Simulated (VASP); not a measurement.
Method: PBEsol GGA, VASP's PBE PAW potentials (set 64) (plane waves; VASP 6.6.1).

VASP input:

**INCAR**
```
SYSTEM = CuAu
PREC = Accurate
ENCUT = 300
EDIFF = 1E-6
NELM = 100
ALGO = Normal
LREAL = .FALSE.
LASPH = .TRUE.
ISMEAR = 0
SIGMA = 0.272
GGA = PS
LMAXMIX = 6
LWAVE = .FALSE.
LCHARG = .FALSE.
ISIF = 2
```

**KPOINTS**
```
Automatic mesh
0
Gamma
12 12 10
0 0 0
```

**POSCAR**
```
CuAu
1.0
  2.8000000000   0.0000000000   0.0000000000
  0.0000000000   2.8000000000   0.0000000000
  0.0000000000   0.0000000000   3.6700000000
Cu Au
1 1
Cartesian
  0.0000000000   0.0000000000   0.0000000000
  1.4000000000   1.4000000000   1.8350000000
```

POTCAR, in this order: Cu Au (PBE.64 set). Program: vasp_std.

The resulting files:

**OSZICAR**
```
       N       E                     dE             d eps       ncg     rms          rms(c)
DAV:   1     0.954572131765E+02    0.95457E+02   -0.82454E+03  5322   0.135E+03
DAV:   2    -0.692695697156E+01   -0.10238E+03   -0.97543E+02  5180   0.264E+02
DAV:   3    -0.956034235866E+01   -0.26334E+01   -0.25986E+01  6363   0.503E+01
DAV:   4    -0.958801177167E+01   -0.27669E-01   -0.27665E-01  5639   0.446E+00
DAV:   5    -0.958889251035E+01   -0.88074E-03   -0.88073E-03  7587   0.876E-01    0.127E+01
DAV:   6    -0.899328284402E+01    0.59561E+00   -0.11042E+01  5155   0.924E+01    0.598E+00
DAV:   7    -0.843587822651E+01    0.55740E+00   -0.38320E+00  6316   0.962E+01    0.602E+00
DAV:   8    -0.838217768551E+01    0.53701E-01   -0.26013E-01  6961   0.122E+01    0.288E+00
DAV:   9    -0.837331778667E+01    0.88599E-02   -0.24608E-02  7810   0.389E+00    0.131E-01
DAV:  10    -0.837291551073E+01    0.40228E-03   -0.30873E-03  7329   0.783E-01    0.759E-02
DAV:  11    -0.837291512893E+01    0.38179E-06   -0.12844E-04  7753   0.317E-01    0.457E-02
DAV:  12    -0.837290635388E+01    0.87751E-05   -0.33437E-05  6595   0.205E-01    0.369E-03
DAV:  13    -0.837290630893E+01    0.44945E-07   -0.89689E-07  3326   0.242E-02
   1 F= -.83729063E+01 E0= -.83621668E+01  d E =-.214790E-01
```

**OUTCAR**
```
------------------------ aborting loop because EDIFF is reached ----------------------------------------
  FORCE on cell =-STRESS in cart. coord.  units (eV):
  Direction    XX          YY          ZZ          XY          YZ          ZX
  --------------------------------------------------------------------------------------
  Total       -0.5246803     -0.5246803     -0.7131592      0.0000000      0.0000000      0.0000000
  in kB      -29.2161674    -29.2161674    -39.7113777      0.0000000      0.0000000      0.0000000
  external PRESSURE =     -32.7145708 kB  Pullay stress =       0.0000000 kB
  volume of cell :       28.77
      direct lattice vectors                 reciprocal lattice vectors
     2.800000000  0.000000000  0.000000000     0.357142857  0.000000000  0.000000000
     0.000000000  2.800000000  0.000000000     0.000000000  0.357142857  0.000000000
     0.000000000  0.000000000  3.670000000     0.000000000  0.000000000  0.272479564
 POSITION                                       TOTAL-FORCE (eV/Angst)
 -----------------------------------------------------------------------------------
      0.00000      0.00000      0.00000         0.000000      0.000000      0.000000
      1.40000      1.40000      1.83500         0.000000      0.000000      0.000000
 -----------------------------------------------------------------------------------
    total drift:                               -0.000000      0.000000      0.000000
  FREE ENERGIE OF THE ION-ELECTRON SYSTEM (eV)
  ---------------------------------------------------
  free  energy   TOTEN  =        -8.3729063089 eV

  energy  without entropy=       -8.3514273413  energy(sigma->0) =       -8.36216683
```
(Selected blocks of OUTCAR.)

OUTCAR:
```
 val. band max:        8.6458571695   @ k =   0.4167   0.0000   0.4000

 cond. band min:       8.7082775105   @ k =   0.5000   0.1667   0.0000


 Fermi energy:         8.7003492284

 k-point     1 :       0.0000    0.0000    0.0000
  band No.  band energies     occupation
      1      -1.2213      2.00000
      2       2.0253      2.00000
      3       2.1808      2.00000
      4       4.6236      2.00000
      5       4.6236      2.00000
      6       5.7172      2.00000
      7       5.8599      2.00000
      8       6.5688      2.00000
      9       7.0252      2.00000
     10       7.2485      2.00000
     11       7.2485      2.00000
     12      10.7529      0.00000
     13      16.8308      0.00000
     14      18.7357      0.00000
     15      18.7357      0.00000

 k-point     2 :       0.0833    0.0000    0.0000
  band No.  band energies     occupation
      1      -1.0576      2.00000
      2       2.1075      2.00000
      3       2.2760      2.00000
      4       4.5250      2.00000
      5       4.6631      2.00000
      6       5.6474      2.00000
      7       5.8870      2.00000
      8       6.5621      2.00000
      9       6.9533      2.00000
     10       6.9923      2.00000
     11       7.2139      2.00000
     12      11.2303      0.00000
     13      16.5766      0.00000
     14      17.9495      0.00000
     15      19.0176      0.00000

 k-point     3 :       0.1667    0.0000    0.0000
  band No.  band energies     occupation
      1      -0.5878      2.00000
      2       2.2832      2.00000
      3       2.6078      2.00000
      4       4.2429      2.00000
      5       4.7751      2.00000
      6       5.4471      2.00000
      7       5.9390      2.00000
      8       6.5175      2.00000
      9       6.5646      2.00000
     10       6.7799      2.00000
     11       7.1129      2.00000
     12      12.3601      0.00000
     13      15.1216      0.00000
     14      17.3649      0.00000
     15      19.8144      0.00000
...
```

At this cut-off the stress carries a Pulay error, which pulls relaxed volumes low. Unless said otherwise, spin-orbit coupling is left out, though it shifts the bands of the heavy elements here.

CuAu is a metal: the "val. band max" and "cond. band min" above are only the levels of the k-mesh nearest the Fermi energy, not the edges of a gap. The structure is a typed CuAu crystal (ordered L1₀ type). The cell was not relaxed at this level. The run is one of a series of settings (GGA = PS against the base run), some of them coarse on purpose.
